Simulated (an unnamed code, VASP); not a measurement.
## Cross-check of CrSeO (2H-CrOSe, 1 layer) between VASP and the unnamed code

Wanted: the spread between two codes on one cell, functional and k mesh. Of the first pair: The structure shown is the start of the unnamed-code relaxation below; VASP solves that cell, so the two are compared at the walk's first step.

Main program and level: unnamed code; plane waves, with VASP 6.6.1 beside it; PBE.

## Step 1: The starting structure

The cell holds 3 atoms: 1 Se, 1 Cr and 1 O. Cell: a = 2.927 Å, b = 2.927 Å, c = 17.737 Å, α = 90.0°, β = 90.0°, γ = 120.0°. Vacuum lies along c.

## Step 2: unnamed code: relaxation, PBE

The unnamed code runs on its default PAW (the set named soft_2) files.

The two programs are compared at the cell with which this relaxation starts, whose forces are those of its first step.

The input, input.yaml:

```yaml
crystal:
  lattice:
    - [2.926782, 0.0, 0.0]
    - [-1.463391, 2.5346675633, 0.0]
    - [0.0, 0.0, 17.7374756374]
  atoms:
    - { symbol: Se, position: [0.3333333333, 0.6666666667, 0.4228335617] }
    - { symbol: Cr, position: [0.0, 0.0, 0.5244777631] }
    - { symbol: O, position: [0.3333333333, 0.6666666667, 0.5771664383] }
kpoints:
  mp_grid: { grid: [12, 12, 1] }
hamiltonian:
  xc: pbe
scf:
  occupations: { method: fermi_dirac, width: 0.05 }
  convergence: { dr2_threshold: 1.0e-08 }
efield:
  axis: 3
  dipole_correction: true
  ramp_position: 0.97
  ramp_width: 0.04
relax:
  f_tol: 0.01
  cell: { fix: [c, alpha, beta] }
output:
  write_potential: true
  write_density: true
  volumetric_format: npy
```

Launch:

```console
dft run input.yaml --threads 2 --pin off --max-ram 4096MiB --backend cpu --events-out ev --progress --plain --runs-dir out
```

Numbers of over 12 decimals in the logs are rounded to 6 here.

Output:

```text
Warning: relax.cell: scf.convergence.dr2_threshold = 1e-8 eV is looser than the 3e-10 eV advised for a relaxation that steers and ends on the stress (1e-10 eV for each atom of the cell: 3). What an SCF threshold leaves in a stress goes as its square root, and in the free energy as the threshold itself, and one threshold admits the most on a small cell: [figures from the program's tests cut] Set scf.convergence.dr2_threshold to 3e-10 eV or tighter. The threshold is an SCF's pass mark: one that does not reach it within its budget of iterations ends unconverged, or closes short of it on a stop that the run arms, and scf.convergence.dr2_threshold's page says what that costs each kind of run
Engine: dft, aarch64-unknown-linux-gnu
Pseudopotentials: kind: paw
Pseudopotential: Se, paw, valence charge 16, recommended cutoff 420 eV (normal), Se.paw
Pseudopotential: Cr, paw, valence charge 14, recommended cutoff 420 eV (normal), Cr.paw
Pseudopotential: O, paw, valence charge 6, recommended cutoff 420 eV (normal), O.paw
Functional definition: PBE
  parameter kappa = 0.804
  parameter beta = 0.066725
  exchange = pbe_x(kappa = kappa, mu = beta*pi^2/3)
  correlation = pbe_c(beta = beta)
Crystal: 3 atoms, lattice volume = 131.584 Å³
Basis set: ecut = 420 eV, 2555 PW (Γ), exchange–correlation on 40×40×240 points (8 copies of the dense FFT grid, shifted against one another)
Bands: 22, of which v1, the nominal top of the filled ones, is band 18 counted from 1 (17 counted from 0)
Symmetry: 6 space group operations
Space group: P3m1 (ITA 156), of the structure as read, at distance tolerance 5.1e-5 Å
k-points: 19 of 144 (time reversal used)
Non-local potential: Se, projectors of the file, l = 0: 2, l = 1: 2, l = 2: 3, l = 3: 1
Non-local potential: Cr, projectors of the file, l = 0: 3, l = 1: 2, l = 2: 3, l = 3: 1
Non-local potential: O, projectors of the file, l = 0: 2, l = 1: 2, l = 2: 1
PAW form: soft (Blöchl's): semilocal exchange-correlation on the pseudo side does not see the compensation charge
PAW one-centre angular grid: Se, 590 points (default); XC on 64 Gauss nodes
PAW one-centre angular grid: Cr, 590 points (default); XC on 64 Gauss nodes
PAW one-centre angular grid: O, 110 points (default); XC on 64 Gauss nodes
Initial density: superposition of atomic densities (neutral atoms: chi_scale 0, normalization atom), corrected by the library's trained network
Initial wavefunctions: pseudopotential atomic-orbital guess
Functional: x = pbe(κ = 0.804, μ = 0.219515), c = pbe(β = 0.066725)
SCF iter   1: F=—  HF=-9414.487122 eV  |F-HF|=—  |Δ(HF+E_count)|=         —  Δρ=9.88e-3  dr2=2.97e-1  ethr=1.77e-3  p=-0.109 e·Å  D=-1.50e-1 V/Å  ΔV_dip=2.66 eV  dr2_dipole=6.04e-2  V_vac-E_F(+/−)=6.17/3.50 eV  ⟨swp⟩=8.8  Hψ=2242  notcnv=0
efield: sawtooth ramp at fractional position 0.9700 (set: `efield.ramp_position`, or a place that a band, a saddle search or an elastic batch's reference lends), width 0.0400; the density the first Hamiltonian is built on has a dipole p = -0.109 e·Å; the dipole correction subtracts the counter field D = -1.50e-1 V/Å, which shifts the + side's vacuum level by +2.66 eV against the − side's; the planar-averaged density in the ramp window peaks in size at 7.3e-5 e/Å³
preconditioner: auto → LDOS  [metal: Δε(μ)=0.066 eV  Ē_g=8.137 eV  σ=0.050 eV  W_gap=0.30  n_scr=12 (ndim 8)  ℏωp=13.7 eV  f_vac=0.673  D(μ)=2.49/eV (n_scr^D=10)  β→1.0]
SCF iter   2: F=—  HF=-9414.475787 eV  |F-HF|=—  |Δ(HF+E_count)|=   1.13e-2  Δρ=7.14e-3  dr2=1.52e-1  ethr=8.25e-4  p=-0.083 e·Å  D=-1.15e-1 V/Å  ΔV_dip=2.03 eV  dr2_dipole=2.50e-2  V_vac-E_F(+/−)=6.16/4.13 eV  ⟨swp⟩=2.1  Hψ=661  notcnv=0
SCF iter   3: F=—  HF=-9414.461431 eV  |F-HF|=—  |Δ(HF+E_count)|=   1.44e-2  Δρ=1.55e-3  dr2=4.27e-3  ethr=4.22e-4  p=-0.089 e·Å  D=-1.23e-1 V/Å  ΔV_dip=2.18 eV  dr2_dipole=8.70e-5  V_vac-E_F(+/−)=6.19/4.01 eV  ⟨swp⟩=2.0  Hψ=537  notcnv=0
SCF iter   4: F=—  HF=-9414.460889 eV  |F-HF|=—  |Δ(HF+E_count)|=   5.42e-4  Δρ=3.13e-4  dr2=7.62e-5  ethr=1.18e-5  p=-0.091 e·Å  D=-1.25e-1 V/Å  ΔV_dip=2.22 eV  dr2_dipole=4.32e-7  V_vac-E_F(+/−)=6.20/3.98 eV  ⟨swp⟩=2.7  Hψ=745  notcnv=0
SCF iter   5: F=—  HF=-9414.460955 eV  |F-HF|=—  |Δ(HF+E_count)|=   6.55e-5  Δρ=9.03e-5  dr2=1.84e-5  ethr=2.12e-7  p=-0.091 e·Å  D=-1.25e-1 V/Å  ΔV_dip=2.21 eV  dr2_dipole=1.71e-6  V_vac-E_F(+/−)=6.20/3.99 eV  ⟨swp⟩=2.6  Hψ=742  notcnv=0
SCF iter   6: F=—  HF=-9414.460979 eV  |F-HF|=—  |Δ(HF+E_count)|=   2.41e-5  Δρ=3.39e-5  dr2=8.46e-7  ethr=5.12e-8  p=-0.090 e·Å  D=-1.24e-1 V/Å  ΔV_dip=2.21 eV  dr2_dipole=2.78e-9  V_vac-E_F(+/−)=6.20/3.99 eV  ⟨swp⟩=2.0  Hψ=539  notcnv=0
[...]
SCF iter   6: F=-9414.485047 eV  HF=-9414.485047 eV  |F-HF|=1.64e-11  |Δ(HF+E_count)|=  7.51e-10  Δρ=7.01e-7  dr2=1.35e-9  ethr=2.78e-11  p=-0.104 e·Å  D=-1.42e-1 V/Å  ΔV_dip=2.53 eV  dr2_dipole=8.49e-11  V_vac-E_F(+/−)=6.48/3.95 eV  ⟨swp⟩=8.9  Hψ=2540  notcnv=0
SCF 5 converged in 6 iterations: F = -9414.485047 eV  dr2 = 1.35e-9
relax step   5: F+E_penalty+E_count = -9414.48504691 eV  Δ(F+E_penalty+E_count) = +8.466e-6 eV  max|allowed force component| = 5.529e-3 eV/Å  Δτ_max = 0.0012 Å  P = -0.012 GPa  Ω = 132.098 Å³  energy of the carried Pulay correction = -3.350e-4 eV  fix = [c, alpha, beta]  reactions: c -0.021 GPa  (6 SCF iters, accepted)
Initial wavefunctions: pseudopotential atomic-orbital guess (no wavefunctions were taken with the density)
iter 1 solved again at ethr=1.38e-6 eV; its pass at ethr=3.10e-3 eV (dr2=4.96e-4 eV) is discarded
SCF iter   1: F=—  HF=-9414.484452 eV  |F-HF|=—  |Δ(HF+E_count)|=         —  Δρ=8.63e-5  dr2=2.47e-7  ethr=1.38e-6  p=-0.104 e·Å  D=-1.42e-1 V/Å  ΔV_dip=2.53 eV  dr2_dipole=1.27e-9  V_vac-E_F(+/−)=6.48/3.95 eV  ⟨swp⟩=3.8  Hψ=3421  notcnv=0
efield: sawtooth ramp at fractional position 0.9700 (set: `efield.ramp_position`, or a place that a band, a saddle search or an elastic batch's reference lends), width 0.0400; the density the first Hamiltonian is built on has a dipole p = -0.104 e·Å; the dipole correction subtracts the counter field D = -1.42e-1 V/Å, which shifts the + side's vacuum level by +2.53 eV against the − side's; the planar-averaged density in the ramp window peaks in size at 1.3e-5 e/Å³
eigensolver tolerance schedule: the retry pair's looser diagonalisation over-reported the residual by 2006.64 of it (diagonalisation noise at 8.32 of the residual, at the tolerance the schedule requests for it); recorded, not acted on — ethr = c·dr2/N_el stays at c = 1.0e-1
SCF iter   2: F=—  HF=-9414.485355 eV  |F-HF|=—  |Δ(HF+E_count)|=   9.03e-4  Δρ=1.19e-5  dr2=1.98e-7  ethr=6.87e-10  p=-0.104 e·Å  D=-1.42e-1 V/Å  ΔV_dip=2.52 eV  dr2_dipole=7.30e-9  V_vac-E_F(+/−)=6.48/3.95 eV  ⟨swp⟩=3.7  Hψ=1028  notcnv=0
SCF iter   3: F=—  HF=-9414.485352 eV  |F-HF|=—  |Δ(HF+E_count)|=   3.33e-6  Δρ=1.04e-5  dr2=2.15e-7  ethr=5.49e-10  p=-0.104 e·Å  D=-1.42e-1 V/Å  ΔV_dip=2.53 eV  dr2_dipole=1.07e-8  V_vac-E_F(+/−)=6.48/3.95 eV  ⟨swp⟩=2.8  Hψ=747  notcnv=0
SCF iter   4: F=—  HF=-9414.485354 eV  |F-HF|=—  |Δ(HF+E_count)|=   2.75e-6  Δρ=2.98e-6  dr2=1.15e-8  ethr=5.49e-10  p=-0.104 e·Å  D=-1.42e-1 V/Å  ΔV_dip=2.52 eV  dr2_dipole=3.37e-13  V_vac-E_F(+/−)=6.48/3.95 eV  ⟨swp⟩=1.4  Hψ=435  notcnv=0
SCF iter   5: F=-9414.485355 eV  HF=-9414.485355 eV  |F-HF|=9.69e-8  |Δ(HF+E_count)|=   4.92e-7  Δρ=3.01e-7  dr2=2.03e-10  ethr=2.78e-11  p=-0.104 e·Å  D=-1.42e-1 V/Å  ΔV_dip=2.52 eV  dr2_dipole=1.20e-11  V_vac-E_F(+/−)=6.48/3.95 eV  ⟨swp⟩=10.4  Hψ=2950  notcnv=0
SCF 6 converged in 5 iterations: F = -9414.485355 eV  dr2 = 2.03e-10
relax step   6: F+E_penalty+E_count = -9414.48535508 eV  Δ(F+E_penalty+E_count) = -3.082e-4 eV  max|allowed force component| = 5.542e-3 eV/Å  Δτ_max = 0.0000 Å  P = -0.007 GPa  Ω = 132.098 Å³  fix = [c, alpha, beta]  reactions: c -0.016 GPa  stress off target by 2.44e-3 GPa on what of the cell is left free  SCF on the basis re-selected at this cell (its energy is not comparable with the rows above)  (5 SCF iters)
basis re-selected at this cell: Δ(F+E_penalty+E_count) = -3.082e-4 eV, ΔP = +0.005 GPa vs the last step (what re-selecting the basis moved, of the pressure what is left beyond the Pulay correction that the steps carried, after the strain that the cell walked since its last selection, with what the two solves' SCF thresholds leave and, on support functions, any second-order correction that the steps lacked; it is no m [...]
WARN: The output density's exchange-correlation potential varies sharply where the density is thin. Do not read a vacuum level from v_tot or v_xc, or from such a field of the output density. On a cell that repeats whose density bears no net charge and no dipole along the vacuum's axis use v_es (v_loc + v_h of the components); under efield.dipole_correction with no amplitude use v_es + v_field, which holds any externa [...]
SCF converged after 5 iterations
Free energy (F): -9414.485355 eV
Harris-Foulkes:  -9414.485355 eV  (|F-HF|=9.69e-8)
Internal energy: -9414.472387 eV  (E = F + TS)
E sigma→0 (E₀):  -9414.478871 eV
Entropy (-TS):   -0.012968 eV (-4.323 meV/atom)
Fermi energy:    0.275490 eV
Dipole field:    D = -0.142348 V/Å  (p = -0.103917 e·Å, saw-weighted, corrected)
Work function:   Φ+ = 6.4798 eV   Φ− = 3.9549 eV
Levels:          The Fermi level and band energies are counted from a zero that moves with the ramp; work functions are not
--- Per-component energies (eV) ---
  E_band       = -1007.919190
  E_kinetic    = 635.675943
  E_local      = -31706.129369  (includes V_loc(G=0)·N_el)
  E_nonlocal   = -469.599759
  E_hartree    = 15478.316612
  E_xc         = -317.870319
  E_vxc        = -370.784883  (∫ρ·V_xc dr)
  E_paw        = -3262.690589  (= ΣΔE_a)
  E_vpaw       = -53.564738  (= ΣTr[D̂ρ^β])
  E_aug_tail   = 0.002312  (compensation charges beyond the density's cutoff)
  E_efield     = 0.007396  (sawtooth field / dipole correction)
  E_vefield    = -0.152959  (∫n·V_field dr)
  E_ewald      = 10227.815385
  E_smearing   = -0.012968  (= −TS)
  E_closure    = -0.000000  (closes the sum)
  Σ components = -9414.485355   (vs F -9414.485355, Δ=0.00e0)
--- Forces (eV/Å), atoms counted from 1 ---
  atom   1  Se    -0.00000000    -0.00000000     0.00553768
  atom   2  Cr     0.00000000     0.00000000    -0.00276047
  atom   3  O      0.00000000    -0.00000000    -0.00279106
  max |Σ_I F_I| component: 1.39e-5 eV/Å
--- Stress (GPa, compression-positive) ---
       -0.002442      -0.000000      -0.000000
       -0.000000      -0.002442       0.000000
       -0.000000       0.000000      -0.015649
  P = ⅓ Tr σ = -0.0068 GPa (-0.068 kbar)
--- Band table (eV; the first three rows and the last of 19) ---
  k-point 0: bands = [... 14 lower, -3.6331, -1.1131, -1.1131, 0.5313, 1.8578, 1.8578, 3.2401, 3.2401]
  k-point 1: bands = [... 14 lower, -3.4987, -1.3144, -1.1883, 0.4225, 1.7879, 1.8820, 2.5462, 3.0811]
  k-point 2: bands = [... 14 lower, -3.2308, -2.0643, -1.3494, 0.0614, 1.2845, 1.8306, 1.9064, 2.8058]
  k-point 18: bands = [... 14 lower, -4.5367, -4.1000, -2.2419, -0.8847, 0.2174, 1.3340, 1.7424, 2.3704]
--- Relaxed structure (5 steps of the walk, 5 accepted, 1 SCFs on fresh bases) ---
  F+E_penalty+E_count = -9414.48535508 eV   max|allowed force component| = 5.542e-3 eV/Å   (the final SCF, on the basis selected at the relaxed cell)
  cell:  # Å, volume = 132.0980 Å³
    - [2.932493, 0.0, 0]
    - [-1.466246, 2.539613, 0]
    - [0, 0, 17.7374756374]
  atoms:
    - { symbol: Se, position: [0.333333, 0.666667, 0.424832] }
    - { symbol: Cr, position: [-2.823502804594689e-19, -3.757213471616788e-17, 0.522297] }
    - { symbol: O, position: [0.333333, 0.666667, 0.577349] }
```

Wall time 15 s (2 threads of Arm Neoverse V2, shared host); peak memory 0.39 GiB.

Reading the cycles: dr2 is the Hartree energy of the density residual (eV), the measure of convergence; HF is the Harris–Foulkes estimate of the energy, which meets the free energy F at convergence.

[end of part 1 of 2]

[Lines on the potential files, build, host, timing and source positions are cut from VASP's logs without a mark.]

[Logs are printed without paths, hosts, clocks, repeated set-up lines and the standing remarks that a program may print on its own settings, such as how far it seeks lower states.]

[Hosts, paths, dates, database ids (printed as entryN), source tags and the programs' standing remarks are cut or masked in the printed files.]

[VASP runs that did not converge can be left out without a line of their own.]
